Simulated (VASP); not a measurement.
Output of a VASP run:

File OUTCAR:
```
 ion  position               nearest neighbor table
   1  0.667  0.333  0.250-   2 2.40   2 2.40   2 2.40   2 2.41   2 2.41   2 2.41
   2  0.333  0.667  0.750-   1 2.40   1 2.40   1 2.40   1 2.41   1 2.41   1 2.41
  LATTYP: Found a hexagonal cell.
 ALAT       =     2.4253171990
 C/A-ratio  =     1.6122466366
 Subroutine PRICEL returns:
 Original cell was already a primitive cell.
 Subroutine GETGRP returns: Found 12 space group operations
The static configuration has the point symmetry D_3d.
The dynamic configuration has the point symmetry D_3d.
The overall configuration has the point symmetry D_3d.
 Subroutine INISYM returns: Found 12 space group operations
 Subroutine IBZKPT returns following result:
 Found    211 irreducible k-points:

 Following reciprocal coordinates:
            Coordinates               Weight
  0.000000  0.000000  0.000000      1.000000
  0.066667  0.000000  0.000000      6.000000
  0.133333  0.000000  0.000000      6.000000
  0.200000  0.000000  0.000000      6.000000
  0.266667  0.000000  0.000000      6.000000
  0.333333  0.000000  0.000000      6.000000
  0.400000  0.000000  0.000000      6.000000
  0.466667  0.000000  0.000000      6.000000
  0.066667  0.066667  0.000000      6.000000
  0.133333  0.066667  0.000000     12.000000
  0.200000  0.066667  0.000000     12.000000
  0.266667  0.066667  0.000000     12.000000
  0.333333  0.066667  0.000000     12.000000
  0.400000  0.066667  0.000000     12.000000
  0.466667  0.066667  0.000000      6.000000
  0.133333  0.133333  0.000000      6.000000
  0.200000  0.133333  0.000000     12.000000
  0.266667  0.133333  0.000000     12.000000
  0.333333  0.133333  0.000000     12.000000
  0.400000  0.133333  0.000000     12.000000
  0.200000  0.200000  0.000000      6.000000
  0.266667  0.200000  0.000000     12.000000
  0.333333  0.200000  0.000000     12.000000
  0.400000  0.200000  0.000000      6.000000
  0.266667  0.266667  0.000000      6.000000
  0.333333  0.266667  0.000000     12.000000
  0.333333  0.333333  0.000000      2.000000
  0.000000  0.000000  0.111111      2.000000
  0.066667  0.000000  0.111111      6.000000
  0.000000  0.066667  0.111111      6.000000
  0.133333  0.000000  0.111111      6.000000
  0.000000  0.133333  0.111111      6.000000
  0.200000  0.000000  0.111111      6.000000
  0.000000  0.200000  0.111111      6.000000
  0.266667  0.000000  0.111111      6.000000
  0.000000  0.266667  0.111111      6.000000
  0.333333  0.000000  0.111111      6.000000
  0.000000  0.333333  0.111111      6.000000
  0.400000  0.000000  0.111111      6.000000
  0.000000  0.400000  0.111111      6.000000
   k-points           NKPTS =    211   k-points in BZ     NKDIM =    211   number of bands    NBANDS=     15
   number of dos      NEDOS =    301   number of ions     NIONS =      2
   total plane-waves  NPLWV =   7168
   dimension x,y,z NGX =    16 NGY =   16 NGZ =   28
   dimension x,y,z NGXF=    32 NGYF=   32 NGZF=   56
   ions per type =               2
   PREC   = accura    normal or accurate (medium, high low for compatibility)
   ISTART =      0    job   : 0-new  1-cont  2-samecut
   ICHARG =      2    charge: 1-file 2-atom 10-const
   ISPIN  =      2    spin polarized calculation?
   LNONCOLLINEAR =      F non collinear calculations
   LSORBIT =      F    spin-orbit coupling
   INIWAV =      1    electr: 0-lowe 1-rand  2-diag
   ENCUT  =  400.0 eV  29.40 Ry    5.42 a.u.   3.96  3.96  6.38*2*pi/ulx,y,z
   NELM   =    100;   NELMIN=  2; NELMDL= -5     # of ELM steps
   EDIFF  = 0.1E-05   stopping-criterion for ELM
   LREAL  =      F    real-space projection
   NLSPLINE    = F    spline interpolate recip. space projectors
   LMAXMIX     =    4 max onsite mixed and CHGCAR
   VOSKOWN=      0    Vosko Wilk Nusair interpolation
   EDIFFG = -.1E-01   stopping-criterion for IOM
   NSW    =     60    number of steps for IOM
...
```

### OSZICAR
```
       N       E                     dE             d eps       ncg     rms          rms(c)
DAV:   1     0.685643143404E+02    0.68564E+02   -0.70102E+03 12972   0.135E+03
DAV:   2    -0.167307586138E+02   -0.85295E+02   -0.79016E+02 12681   0.243E+02
DAV:   3    -0.186283458229E+02   -0.18976E+01   -0.18501E+01 15397   0.505E+01
DAV:   4    -0.186602787057E+02   -0.31933E-01   -0.31924E-01 18345   0.495E+00
DAV:   5    -0.186605592999E+02   -0.28059E-03   -0.28058E-03 15742   0.439E-01    0.164E+01
DAV:   6    -0.166362870661E+02    0.20243E+01   -0.13022E+01 13878   0.768E+01    0.752E+00
DAV:   7    -0.162872547395E+02    0.34903E+00   -0.17516E+00 14599   0.267E+01    0.391E+00
DAV:   8    -0.162670953132E+02    0.20159E-01   -0.15098E-02 18256   0.137E+00    0.216E+00
DAV:   9    -0.162512485869E+02    0.15847E-01   -0.33339E-03 19615   0.878E-01    0.679E-01
DAV:  10    -0.162515215556E+02   -0.27297E-03   -0.23694E-04 17042   0.218E-01    0.482E-01
DAV:  11    -0.162519381221E+02   -0.41657E-03   -0.42399E-04 15468   0.356E-01    0.701E-02
DAV:  12    -0.162519450577E+02   -0.69357E-05   -0.23862E-05 16100   0.582E-02    0.198E-02
DAV:  13    -0.162519424004E+02    0.26573E-05   -0.20467E-06  9201   0.239E-02    0.109E-02
DAV:  14    -0.162519433841E+02   -0.98370E-06   -0.60741E-07  8089   0.128E-02
   1 F= -.16251943E+02 E0= -.16251699E+02  d E =-.162519E+02  mag=     2.9788
       N       E                     dE             d eps       ncg     rms          rms(c)
DAV:   1    -0.162540692928E+02   -0.21269E-02   -0.26547E-02 12786   0.308E+00    0.383E-01
DAV:   2    -0.162523283920E+02    0.17409E-02   -0.94312E-03 13941   0.206E+00    0.226E-01
DAV:   3    -0.162519591927E+02    0.36920E-03   -0.10537E-03 13913   0.681E-01    0.104E-01
DAV:   4    -0.162519261997E+02    0.32993E-04   -0.14621E-05 16570   0.462E-02    0.367E-02
DAV:   5    -0.162518972637E+02    0.28936E-04   -0.60922E-06 18963   0.344E-02    0.629E-03
DAV:   6    -0.162518972824E+02   -0.18670E-07   -0.55150E-07  6899   0.926E-03
   2 F= -.16251897E+02 E0= -.16251681E+02  d E =0.461017E-04  mag=     2.9692
       N       E                     dE             d eps       ncg     rms          rms(c)
DAV:   1    -0.162528426717E+02   -0.94541E-03   -0.10709E-02 12786   0.196E+00    0.242E-01
DAV:   2    -0.162521390599E+02    0.70361E-03   -0.38010E-03 13885   0.130E+00    0.143E-01
DAV:   3    -0.162519917656E+02    0.14729E-03   -0.42169E-04 13892   0.431E-01    0.662E-02
DAV:   4    -0.162519781577E+02    0.13608E-04   -0.57339E-06 15782   0.288E-02    0.235E-02
DAV:   5    -0.162519659096E+02    0.12248E-04   -0.19241E-06 11722   0.221E-02    0.414E-03
DAV:   6    -0.162519660191E+02   -0.10943E-06   -0.94140E-07  8431   0.111E-02
   3 F= -.16251966E+02 E0= -.16251730E+02  d E =-.226350E-04  mag=     2.9749
```

OUTCAR:
```
------------------------ aborting loop because EDIFF is reached ----------------------------------------
  FORCE on cell =-STRESS in cart. coord.  units (eV):
  Direction    XX          YY          ZZ          XY          YZ          ZX
  --------------------------------------------------------------------------------------
  Total        0.0086049      0.0086049     -0.0003146      0.0000000     -0.0000000      0.0000000
  in kB        0.6929443      0.6929444     -0.0253349      0.0000000     -0.0000000      0.0000000
  external PRESSURE =       0.4535179 kB  Pullay stress =       0.0000000 kB
  volume of cell :       19.90
      direct lattice vectors                 reciprocal lattice vectors
     2.424460537  0.000000000  0.000000000     0.412462890  0.238135555  0.000000000
    -1.212230268  2.099644463  0.000000000     0.000000000  0.476271110  0.000000000
     0.000000000  0.000000000  3.908405354     0.000000000 -0.000000000  0.255858825
 POSITION                                       TOTAL-FORCE (eV/Angst)
 -----------------------------------------------------------------------------------
      1.21223      0.69988      0.97727        -0.000000     -0.000000     -0.003162
     -0.00000      1.39976      2.93114         0.000000      0.000000      0.003162
 -----------------------------------------------------------------------------------
    total drift:                                0.000000     -0.000000      0.000000
  FREE ENERGIE OF THE ION-ELECTRON SYSTEM (eV)
  ---------------------------------------------------
  free  energy   TOTEN  =       -16.2519660191 eV

  energy  without entropy=      -16.2512570929  energy(sigma->0) =      -16.25172971

 total charge

# of ion       s       p       d       tot
------------------------------------------
    1        0.526   0.595   7.340   8.462
    2        0.526   0.595   7.340   8.462
--------------------------------------------------
tot          1.053   1.190  14.681  16.924

 magnetization (x)

# of ion       s       p       d       tot
------------------------------------------
    1       -0.013  -0.037   1.529   1.479
    2       -0.013  -0.037   1.529   1.479
--------------------------------------------------
tot         -0.026  -0.075   3.059   2.958

 reached required accuracy - stopping structural energy minimisation
```
(Selected blocks of OUTCAR.)

POSCAR:
```
Co
1
    2.4253171990     0.0000000000    -0.0000000000
   -1.2126585995     2.1003863543     0.0000000000
    0.0000000000    -0.0000000000     3.9102094968
Co
2
Direct
  0.6666670000   0.3333330000   0.2500633370
  0.3333330000   0.6666670000   0.7499366630
```

Write an INCAR and KPOINTS that could have produced this output.

Several could match; the one computed here: the input of the run itself, LDA (Ceperley-Alder, Perdew-Zunger), plane waves, VASP's LDA PAW potentials (set 64).

**INCAR**
```
! general
SYSTEM =Co
PREC   =Accurate
ENCUT  =400   ! plane-wave cut-off (eV)
LREAL  =.False.   ! projection in real space or not
LASPH  =.True.   ! aspherical one-centre terms

! electronic loop
EDIFF  =1E-6   ! SCF stop (eV)
NELM   =100   ! most electronic steps
ALGO   =Normal
LMAXMIX=4

! smearing
ISMEAR =1   ! Methfessel-Paxton
SIGMA  =0.1   ! width (eV)

! spin
ISPIN  =2   ! spin-polarised

! ions
IBRION =2
NSW    =60   ! most ionic steps
ISIF   =3   ! ions, shape and volume
EDIFFG =-0.01   ! ionic stop

! output
LWAVE  =.False.
LCHARG =.False.
LORBIT =10
```

KPOINTS:
```
Automatic mesh
0
Gamma
15 15 9
0 0 0
```

POTCAR, in this order: Co (LDA.64 set). Program: vasp_std. The INCAR's line for the spin-polarised start is left out here.

The run has a spin-polarised start.

The structure comes from a computed database's Co entry (P-3m1); how it stands against other phases isn't given here. This run relaxes it. It ends in space group P6_3/mmc. Symmetry was kept, so distortions that lower it aren't found. The start is the result of an earlier pass.
